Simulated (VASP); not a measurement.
Here is the system:

```
CELL_PARAMETERS angstrom
      0.00000     2.93470     2.93470
      2.93470     0.00000     2.93470
      2.93470     2.93470     0.00000
ATOMIC_POSITIONS crystal
  Hg 0.00000 0.00000 0.00000
  S  0.25000 0.25000 0.25000
```

The numbers are results of MS2 meta-GGA, VASP's PBE PAW potentials (set 64) (plane waves; VASP), not measurements. Numerical set-up: 520 eV cut-off, 11×11×11 Γ-centred mesh, first-order Methfessel-Paxton smearing of 0.10 eV, potentials Hg S.

Q: Give the stress tensor in GPa (positive for a compressed cell).

A: 
```
1.88  0.00  0.00
0.00  1.88  0.00
0.00  0.00  1.88
```
The pressure is its mean diagonal, 1.88 GPa.

The compound is HgS in the zinc blende structure, metacinnabar; cinnabar is the stable form. This cell is one point of a volume scan, at 0.97 of the reference volume.
